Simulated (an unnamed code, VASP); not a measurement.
# PtSe2 in two plane-wave programs

One calculation is typed for both programs; each brings its own data sets. How far apart do they land? The cell is taken from a series of runs on this material, whose earlier steps may have relaxed, scaled, displaced or heated it; both programs get it as it stands.

Main program and level: unnamed code; plane waves, with VASP 6.6.1 beside it; PBE.

### Step 1. Starting point

The cell holds 3 atoms: 1 Pt and 2 Se. Cell: a = 3.636 Å, b = 3.690 Å, c = 30.460 Å, α = 90.0°, β = 90.0°, γ = 119.5°. Vacuum lies along c.

Structure file:

```xyz
3
Lattice="3.6357 0.0000 0.0000 -1.8178 3.2115 0.0000 0.0000 0.0000 30.4600" Properties=species:S:1:pos:R:3
Pt    0.0000    2.1660   10.0000
Se    1.8178    1.0580   11.4512
Se    1.8178    1.0580    8.5488
```

### Step 2. VASP: zone-centre phonons, PBE

Second derivatives magnify differences that forces hide, and they need a tight electronic threshold.

Lines of VASP's logs that name or quote its potential files are left out.

Contents of INCAR:

```
SYSTEM = PtSe2
PREC = Accurate
ENCUT = 500
EDIFF = 1E-08
NELM = 120
ISMEAR = 1
SIGMA = 0.2
LREAL = .FALSE.
ALGO = Normal
GGA = PE
NBANDS = 17
LASPH = .TRUE.
LORBIT = 11
LWAVE = .FALSE.
LCHARG = .FALSE.
ISIF = 2
IBRION = 8
GGA_COMPAT = .FALSE.
NELMDL = -8
KPAR = 2
```

Contents of POSCAR:

```
PtSe2
1.0
    3.6356522759      0.0000000000      0.0000000000
   -1.8178261380      3.2115385749      0.0000000000
    0.0000000000      0.0000000000     30.4600000000
Pt Se
1 2
Direct
    0.3372204302      0.6744408604      0.3282994091
    0.6647231182      0.3294462364      0.3759409912
    0.6647231182      0.3294462364      0.2806578271
```

Contents of KPOINTS:

```
Automatic mesh
0
Gamma
15 15 1
0 0 0
```

PAW data sets: Pt and Se (PBE family, release 64).

Run with:

```
mpirun -np 2 vasp_std
```

Numbers of over 12 decimals in the logs are rounded to 6 here.

The program printed:

```text
[banner, memory and clock lines left out]
running    2 mpi-ranks, on    1 nodes
 distrk:  each k-point on    1 cores,    2 groups
 distr:  one band on    1 cores,    1 groups

 POSCAR found type information on POSCAR PtSe
 POSCAR found :  2 types and       3 ions
 LDA part: xc-table for (Slater+PW92), standard interpolation
 POSCAR, INCAR and KPOINTS ok, starting setup
 FFT: planning ... GRIDC
 FFT: planning ... GRID_SOFT
 FFT: planning ... GRID
 WAVECAR not read
 entering main loop
       N       E                     dE             d eps       ncg     rms          rms(c)
DAV:   1     0.171169165792E+03    0.17117E+03   -0.65833E+03  2176   0.870E+02
DAV:   2     0.663643627669E+01   -0.16453E+03   -0.15645E+03  3620   0.155E+02
DAV:   3    -0.131252207029E+02   -0.19762E+02   -0.19561E+02  2706   0.679E+01
DAV:   4    -0.134825222663E+02   -0.35730E+00   -0.35424E+00  2844   0.107E+01
DAV:   5    -0.134884703860E+02   -0.59481E-02   -0.59449E-02  3057   0.131E+00
DAV:   6    -0.134886087080E+02   -0.13832E-03   -0.13832E-03  3013   0.184E-01
DAV:   7    -0.134886136890E+02   -0.49809E-05   -0.49813E-05  3286   0.290E-02
DAV:   8    -0.134886137846E+02   -0.95585E-07   -0.95383E-07  3095   0.328E-03    0.123E+01
DAV:   9    -0.131624210919E+02    0.32619E+00   -0.46577E+00  2927   0.160E+01    0.824E+00
DAV:  10    -0.130477168491E+02    0.11470E+00   -0.19437E+00  2648   0.128E+01    0.351E+00
DAV:  11    -0.129293007537E+02    0.11842E+00   -0.36150E-01  2637   0.498E+00    0.393E-01
DAV:  12    -0.129289734372E+02    0.32732E-03   -0.25525E-02  2849   0.108E+00    0.204E-01
DAV:  13    -0.129288986591E+02    0.74778E-04   -0.99919E-04  2908   0.218E-01    0.104E-01
DAV:  14    -0.129288710840E+02    0.27575E-04   -0.90349E-05  2863   0.616E-02    0.372E-02
[...]
DAV:  23    -0.129289685325E+02   -0.15353E-05   -0.33917E-08  2169   0.603E-04    0.251E-04
DAV:  24    -0.129289690145E+02   -0.48199E-06   -0.98553E-09  2274   0.318E-04    0.137E-04
DAV:  25    -0.129289692879E+02   -0.27347E-06   -0.31602E-09  2280   0.163E-04    0.338E-05
DAV:  26    -0.129289694432E+02   -0.15528E-06   -0.43368E-10  2283   0.101E-04    0.183E-05
DAV:  27    -0.129289695605E+02   -0.11728E-06   -0.17560E-10  2238   0.669E-05    0.927E-06
DAV:  28    -0.129289695882E+02   -0.27723E-07    0.76266E-10  2271   0.390E-05    0.212E-05
DAV:  29    -0.129289696016E+02   -0.13398E-07    0.76477E-10  1823   0.317E-05    0.389E-06
DAV:  30    -0.129289696034E+02   -0.17315E-08    0.84634E-10  2083   0.975E-06
   1 F= -.12928970E+02 E0= -.12928354E+02  d E =-.184781E-02
 Linear response reoptimize wavefunctions to high precision
DAV:   1    -0.129289696051E+02   -0.17706E-08    0.85171E-10  1905   0.719E-06
DAV:   2    -0.129289696052E+02   -0.12733E-10    0.85713E-10  2243   0.150E-06
 Linear response DOF=           6
 Linear response progress:
  Degree of freedom:   1/  6
       N       E                     dE             d eps       ncg     rms          rms(c)
RMM:   1    -0.257519892365E+00   -0.25752E+00   -0.27756E-01  7015   0.326E+00
RMM:   2    -0.252367632905E+00    0.51523E-02   -0.70157E-03  5965   0.483E-01    0.180E-01
RMM:   3    -0.252384656043E+00   -0.17023E-04   -0.35604E-04  5831   0.112E-01    0.109E-01
RMM:   4    -0.252979368622E+00   -0.59471E-03   -0.53310E-04  6165   0.127E-01    0.224E-02
RMM:   5    -0.252942807428E+00    0.36561E-04   -0.32237E-05  6130   0.352E-02    0.847E-03
RMM:   6    -0.252938759933E+00    0.40475E-05   -0.40083E-06  6413   0.113E-02    0.171E-03
RMM:   7    -0.252928294066E+00    0.10466E-04   -0.61248E-07  6559   0.459E-03    0.941E-04
RMM:   8    -0.252920524483E+00    0.77696E-05   -0.71101E-08  6725   0.128E-03    0.531E-04
RMM:   9    -0.252916734712E+00    0.37898E-05    0.88467E-08  6611   0.838E-04    0.102E-04
RMM:  10    -0.252915735835E+00    0.99888E-06    0.30322E-07  6755   0.241E-04    0.231E-05
RMM:  11    -0.252915954874E+00   -0.21904E-06    0.14647E-08  7141   0.759E-05    0.213E-05
RMM:  12    -0.252916266587E+00   -0.31171E-06    0.30316E-08  6690   0.436E-05    0.261E-06
RMM:  13    -0.252916316486E+00   -0.49899E-07    0.24591E-08  7057   0.214E-05    0.222E-06
RMM:  14    -0.252916287999E+00    0.28488E-07    0.94194E-09  6459   0.140E-05    0.705E-07
RMM:  15    -0.252916287065E+00    0.93401E-09    0.30957E-09  5970   0.129E-05    0.229E-07
 first order change of Fermi-energy  -0.17084E-02
 force on displaced ion       1 direction 1 :  -3.410  -0.072   0.000
 Linear response progress:
  Degree of freedom:   2/  6
       N       E                     dE             d eps       ncg     rms          rms(c)
RMM:   1    -0.257509994715E+00   -0.25751E+00   -0.27602E-01  3973   0.326E+00
RMM:   2    -0.252395151985E+00    0.51148E-02   -0.71929E-03  3372   0.486E-01    0.183E-01
RMM:   3    -0.252466595512E+00   -0.71444E-04   -0.32479E-04  3320   0.108E-01    0.112E-01
RMM:   4    -0.253099730723E+00   -0.63314E-03   -0.47527E-04  3627   0.122E-01    0.221E-02
RMM:   5    -0.253073739818E+00    0.25991E-04   -0.26249E-05  3572   0.312E-02    0.109E-02
RMM:   6    -0.253055222515E+00    0.18517E-04   -0.88681E-06  3743   0.170E-02    0.419E-03
RMM:   7    -0.253053171810E+00    0.20507E-05   -0.10288E-06  3752   0.530E-03    0.971E-04
RMM:   8    -0.253040529620E+00    0.12642E-04   -0.16365E-07  3810   0.212E-03    0.448E-04
[...]
RMM:   5    -0.285086389703E+00   -0.37145E-03   -0.19736E-04  3772   0.771E-02    0.822E-03
RMM:   6    -0.285089117108E+00   -0.27274E-05   -0.56614E-06  3826   0.136E-02    0.438E-03
RMM:   7    -0.285084495747E+00    0.46214E-05   -0.20331E-06  3757   0.737E-03    0.111E-03
RMM:   8    -0.285080028889E+00    0.44669E-05   -0.11089E-07  3807   0.226E-03    0.653E-04
RMM:   9    -0.285076938810E+00    0.30901E-05    0.13296E-08  3871   0.101E-03    0.163E-04
RMM:  10    -0.285077922541E+00   -0.98373E-06   -0.10124E-08  3909   0.264E-04    0.120E-04
RMM:  11    -0.285078871481E+00   -0.94894E-06   -0.38812E-08  3852   0.395E-04    0.572E-05
RMM:  12    -0.285078800326E+00    0.71155E-07   -0.96158E-08  4017   0.140E-04    0.437E-05
RMM:  13    -0.285078309233E+00    0.49109E-06   -0.20741E-07  3966   0.126E-04    0.175E-05
RMM:  14    -0.285078277755E+00    0.31479E-07   -0.10668E-07  4101   0.107E-04    0.128E-05
RMM:  15    -0.285078302187E+00   -0.24432E-07    0.80426E-08  4067   0.531E-05    0.482E-06
RMM:  16    -0.285078333139E+00   -0.30952E-07    0.40771E-08  4056   0.358E-05    0.331E-06
RMM:  17    -0.285078363668E+00   -0.30529E-07   -0.12193E-08  3912   0.287E-05    0.241E-06
RMM:  18    -0.285078352596E+00    0.11072E-07   -0.24137E-11  3861   0.194E-05    0.112E-06
RMM:  19    -0.285078329845E+00    0.22750E-07    0.32778E-09  3745   0.152E-05    0.108E-06
RMM:  20    -0.285078342257E+00   -0.12411E-07   -0.90030E-09  3590   0.144E-05    0.206E-07
RMM:  21    -0.285078343582E+00   -0.13251E-08   -0.35175E-09  3322   0.127E-05    0.194E-07
 first order change of Fermi-energy   0.20184E-03
 force on displaced ion       1 direction 3 :   0.000  -0.000  -5.100
 Linear response progress:
  Degree of freedom:   4/  6
       N       E                     dE             d eps       ncg     rms          rms(c)
RMM:   1    -0.745268261856E-01   -0.74527E-01    0.50484E-02  9315   0.148E+00
RMM:   2    -0.736025017181E-01    0.92432E-03   -0.22351E-03  5940   0.239E-01    0.913E-02
RMM:   3    -0.735421866889E-01    0.60315E-04   -0.98558E-05  6276   0.528E-02    0.525E-02
RMM:   4    -0.735402296256E-01    0.19571E-05   -0.31098E-05  6718   0.335E-02    0.829E-03
RMM:   5    -0.735496582864E-01   -0.94287E-05   -0.39540E-06  6883   0.860E-03    0.531E-03
RMM:   6    -0.735519918104E-01   -0.23335E-05   -0.62165E-07  6813   0.444E-03    0.122E-03
RMM:   7    -0.735521910046E-01   -0.19919E-06   -0.12300E-07  6902   0.157E-03    0.409E-04
RMM:   8    -0.735516481488E-01    0.54286E-06    0.49521E-09  6944   0.530E-04    0.149E-04
RMM:   9    -0.735515734906E-01    0.74658E-07   -0.92102E-08  6959   0.207E-04    0.630E-05
RMM:  10    -0.735515952968E-01   -0.21806E-07    0.40103E-09  6953   0.797E-05    0.250E-05
RMM:  11    -0.735516346006E-01   -0.39304E-07   -0.11061E-08  6871   0.502E-05    0.498E-06
RMM:  12    -0.735516417781E-01   -0.71774E-08   -0.18067E-08  7159   0.190E-05    0.230E-06
 first order change of Fermi-energy   0.65306E-03
 force on displaced ion       2 direction 1 :  -2.323  -0.023  -0.020
 Linear response progress:
  Degree of freedom:   5/  6
       N       E                     dE             d eps       ncg     rms          rms(c)
RMM:   1    -0.750835871904E-01   -0.75084E-01    0.53332E-02  5225   0.149E+00
RMM:   2    -0.741359127402E-01    0.94767E-03   -0.23439E-03  3377   0.245E-01    0.981E-02
RMM:   3    -0.740846063717E-01    0.51306E-04   -0.11318E-04  3728   0.569E-02    0.564E-02
RMM:   4    -0.741148803270E-01   -0.30274E-04   -0.56638E-05  3893   0.389E-02    0.213E-02
RMM:   5    -0.741061362779E-01    0.87440E-05   -0.18489E-05  3865   0.172E-02    0.630E-03
RMM:   6    -0.741134042753E-01   -0.72680E-05   -0.86926E-07  3841   0.594E-03    0.158E-03
RMM:   7    -0.741131876335E-01    0.21664E-06   -0.24507E-07  3919   0.212E-03    0.727E-04
RMM:   8    -0.741127175656E-01    0.47007E-06   -0.37643E-08  3869   0.834E-04    0.345E-04
RMM:   9    -0.741122080434E-01    0.50952E-06   -0.10464E-08  3888   0.458E-04    0.712E-05
RMM:  10    -0.741122419397E-01   -0.33896E-07   -0.21735E-09  3955   0.108E-04    0.355E-05
RMM:  11    -0.741122831160E-01   -0.41176E-07   -0.12318E-09  3917   0.812E-05    0.156E-05
RMM:  12    -0.741123073188E-01   -0.24203E-07   -0.11501E-09  3904   0.452E-05    0.929E-06
RMM:  13    -0.741123176040E-01   -0.10285E-07   -0.12670E-08  3969   0.510E-05    0.535E-06
RMM:  14    -0.741122997013E-01    0.17903E-07   -0.74641E-09  4087   0.323E-05    0.256E-06
RMM:  15    -0.741123002652E-01   -0.56387E-09   -0.98511E-09  3862   0.158E-05    0.191E-06
 first order change of Fermi-energy   0.23833E-01
 force on displaced ion       2 direction 2 :   0.000  -2.485  -0.209
 Linear response progress:
  Degree of freedom:   6/  6
       N       E                     dE             d eps       ncg     rms          rms(c)
RMM:   1    -0.115657790444E+00   -0.11566E+00    0.51604E-02  4848   0.144E+00
RMM:   2    -0.114857129204E+00    0.80066E-03   -0.20829E-03  3535   0.248E-01    0.216E-01
RMM:   3    -0.114670858176E+00    0.18627E-03   -0.44191E-04  3850   0.966E-02    0.122E-01
RMM:   4    -0.114679150320E+00   -0.82921E-05   -0.64734E-04  3988   0.973E-02    0.995E-02
RMM:   5    -0.114433607535E+00    0.24554E-03   -0.14479E-04  3877   0.496E-02    0.117E-02
RMM:   6    -0.114438576174E+00   -0.49686E-05   -0.53226E-06  3873   0.125E-02    0.574E-03
RMM:   7    -0.114445098846E+00   -0.65227E-05   -0.20048E-06  3805   0.770E-03    0.174E-03
RMM:   8    -0.114444059231E+00    0.10396E-05   -0.51100E-08  3856   0.145E-03    0.578E-04
RMM:   9    -0.114443003702E+00    0.10555E-05   -0.91934E-09  3907   0.674E-04    0.141E-04
RMM:  10    -0.114443331884E+00   -0.32818E-06   -0.56577E-09  3930   0.221E-04    0.695E-05
RMM:  11    -0.114443870067E+00   -0.53818E-06   -0.34923E-08  3955   0.198E-04    0.376E-05
RMM:  12    -0.114444193578E+00   -0.32351E-06   -0.66542E-08  3978   0.153E-04    0.229E-05
RMM:  13    -0.114444477311E+00   -0.28373E-06   -0.11832E-07  4074   0.113E-04    0.156E-05
RMM:  14    -0.114444566062E+00   -0.88751E-07   -0.71775E-08  4087   0.647E-05    0.809E-06
RMM:  15    -0.114444604339E+00   -0.38277E-07   -0.52110E-08  4088   0.348E-05    0.567E-06
RMM:  16    -0.114444623650E+00   -0.19312E-07   -0.25902E-08  4010   0.294E-05    0.363E-06
RMM:  17    -0.114444626071E+00   -0.24202E-08   -0.16948E-08  3800   0.204E-05    0.122E-06
 first order change of Fermi-energy  -0.95505E+00
 force on displaced ion       2 direction 3 :   0.000  -0.202  -6.589
 Linear response finished
```

Parts of OUTCAR (step 2):

```text
ion  position               nearest neighbor table
   1  0.337  0.674  0.328-   3 2.56   2 2.56   3 2.58   3 2.58   2 2.58   2 2.58
   2  0.665  0.329  0.376-   1 2.56   1 2.58   1 2.58
   3  0.665  0.329  0.281-   1 2.56   1 2.58   1 2.58

  LATTYP: Found a base centered orthorhombic cell.
 ALAT       =     3.6356522759
 B/A-ratio  =     1.7666918237
 C/A-ratio  =     8.3781389661

 Subroutine GETGRP returns: Found  4 space group operations
 (whereof  2 operations were pure point group operations)

The static configuration has the point symmetry C_1h.
 The point group associated with its full space group is C_2v.

 Found     64 irreducible k-points:

   k-points           NKPTS =     64   k-points in BZ     NKDIM =     64   number of bands    NBANDS=     17

   dimension x,y,z NGX =    28 NGY =   28 NGZ =  224
   dimension x,y,z NGXF=    56 NGYF=   56 NGZF=  448

   ENCUT  =  500.0 eV  36.75 Ry    6.06 a.u.   6.63  6.73 55.54*2*pi/ulx,y,z

   NELECT =      22.0000    total number of electrons

 k-points in reciprocal lattice and weights: Automatic mesh
   0.00000000  0.00000000  0.00000000       0.004
   0.06666667 -0.00000000  0.00000000       0.018
   0.13333333  0.00000000  0.00000000       0.018
   0.20000000 -0.00000000  0.00000000       0.018
   0.26666667  0.00000000  0.00000000       0.018
   0.33333333  0.00000000  0.00000000       0.018
   0.40000000  0.00000000  0.00000000       0.018
   0.46666667  0.00000000  0.00000000       0.018
   0.00000000  0.06666667  0.00000000       0.009
[...]
0.00000000  0.46666667  0.00000000       0.009
   0.06666667  0.46666667  0.00000000       0.009

 average (electrostatic) potential at core
       1 -77.3357       2 -62.1339       3 -62.1339

  Total       -0.2764277     -0.4789512     -0.0127409      0.0000000      0.0000000      0.0000000
  in kB       -1.2452793     -2.1576274     -0.0573963      0.0000000      0.0000000      0.0000000
  external PRESSURE =      -1.1534343 kB  Pullay stress =       0.0000000 kB

  energy-cutoff  :      500.00
  volume of cell :      355.65
      direct lattice vectors                 reciprocal lattice vectors
     3.635652276  0.000000000  0.000000000     0.275053807  0.155688617  0.000000000
    -1.817826138  3.211538575  0.000000000     0.000000000  0.311377235  0.000000000
     0.000000000  0.000000000 30.460000000     0.000000000  0.000000000  0.032829941

 POSITION                                       TOTAL-FORCE (eV/Angst)
 -----------------------------------------------------------------------------------
     -0.00000      2.16599     10.00000         0.000000     -0.001572      0.000000
      1.81783      1.05803     11.45116        -0.000000      0.000786      0.000096
      1.81783      1.05803      8.54884        -0.000000      0.000786     -0.000096
 -----------------------------------------------------------------------------------
    total drift:                                0.000000      0.000218     -0.000010

 Eigenvectors and eigenvalues of the dynamical matrix
 ----------------------------------------------------

   1 f  =    5.734346 THz    36.029961 2PiTHz  191.277206 cm-1    23.715340 meV
             X         Y         Z           dx          dy          dz
     -0.000000  2.165993 10.000000     0.000000   -0.004090    0.000000
      1.817826  1.058029 11.451163    -0.000000    0.003445   -0.707092
      1.817826  1.058029  8.548837    -0.000000    0.003445    0.707092

   2 f  =    3.868281 THz    24.305124 2PiTHz  129.031955 cm-1    15.997916 meV
             X         Y         Z           dx          dy          dz
     -0.000000  2.165993 10.000000    -0.000000    0.000000    0.629565
      1.817826  1.058029 11.451163     0.000000   -0.238009   -0.495152
      1.817826  1.058029  8.548837    -0.000000    0.238009   -0.495152

   3 f  =    3.196509 THz    20.084256 2PiTHz  106.624052 cm-1    13.219692 meV
             X         Y         Z           dx          dy          dz
     -0.000000  2.165993 10.000000    -0.000000    0.669415   -0.000000
      1.817826  1.058029 11.451163     0.000000   -0.525282   -0.004495
      1.817826  1.058029  8.548837     0.000000   -0.525282    0.004495

   4 f  =    3.086805 THz    19.394965 2PiTHz  102.964717 cm-1    12.765992 meV
             X         Y         Z           dx          dy          dz
     -0.000000  2.165993 10.000000     0.669557    0.000000    0.000000
      1.817826  1.058029 11.451163    -0.525211   -0.000000   -0.000000
      1.817826  1.058029  8.548837    -0.525211   -0.000000    0.000000

   5 f  =    3.020652 THz    18.979319 2PiTHz  100.758121 cm-1    12.492409 meV
             X         Y         Z           dx          dy          dz
     -0.000000  2.165993 10.000000    -0.000000    0.000000    0.000000
      1.817826  1.058029 11.451163    -0.707107    0.000000   -0.000000
      1.817826  1.058029  8.548837     0.707107   -0.000000   -0.000000

   6 f  =    3.013091 THz    18.931811 2PiTHz  100.505910 cm-1    12.461139 meV
             X         Y         Z           dx          dy          dz
     -0.000000  2.165993 10.000000     0.000000    0.000000   -0.224753
      1.817826  1.058029 11.451163    -0.000000   -0.665847    0.177176
      1.817826  1.058029  8.548837     0.000000    0.665847    0.177176

   7 f/i=    0.002052 THz     0.012894 2PiTHz    0.068451 cm-1     0.008487 meV
             X         Y         Z           dx          dy          dz
     -0.000000  2.165993 10.000000     0.000000   -0.000000    0.743730
      1.817826  1.058029 11.451163     0.000000    0.000257    0.472687
      1.817826  1.058029  8.548837     0.000000   -0.000257    0.472687

   8 f/i=    0.002771 THz     0.017412 2PiTHz    0.092438 cm-1     0.011461 meV
             X         Y         Z           dx          dy          dz
     -0.000000  2.165993 10.000000    -0.000000   -0.742878   -0.000000
      1.817826  1.058029 11.451163    -0.000000   -0.473357   -0.000158
      1.817826  1.058029  8.548837    -0.000000   -0.473357    0.000158

   9 f/i=    0.002922 THz     0.018362 2PiTHz    0.097481 cm-1     0.012086 meV
             X         Y         Z           dx          dy          dz
     -0.000000  2.165993 10.000000     0.742760   -0.000000   -0.000000
      1.817826  1.058029 11.451163     0.473449   -0.000000   -0.000000
      1.817826  1.058029  8.548837     0.473449   -0.000000   -0.000000

 ELASTIC MODULI CONTR FROM IONIC RELAXATION (kBar)
 Direction    XX          YY          ZZ          XY          YZ          ZX
 --------------------------------------------------------------------------------
 XX        -151.2817    -65.0653   -146.5836      0.0000     -0.0000      0.0000
 YY         -65.0653   -183.8570   -159.6492      0.0000     -0.0000      0.0000
 ZZ        -146.5836   -159.6492   -201.9035      0.0000     -0.0000      0.0000
 XY           0.0000      0.0000      0.0000    -41.1139      0.0000      0.0000
 YZ          -0.0000     -0.0000     -0.0000      0.0000    -56.9621      0.0000
 ZX           0.0000      0.0000      0.0000      0.0000      0.0000    -53.7729
 --------------------------------------------------------------------------------
```

(Part 1 of 2 ends here.)

[Lines on the potential files, build, host, timing and source positions are cut from VASP's logs without a mark.]

[Logs are printed without paths, hosts, clocks, repeated set-up lines and the standing remarks that a program may print on its own settings, such as how far it seeks lower states.]

[Hosts, paths, dates, database ids (printed as entryN), source tags and the programs' standing remarks are cut or masked in the printed files.]

[VASP runs that did not converge can be left out without a line of their own.]
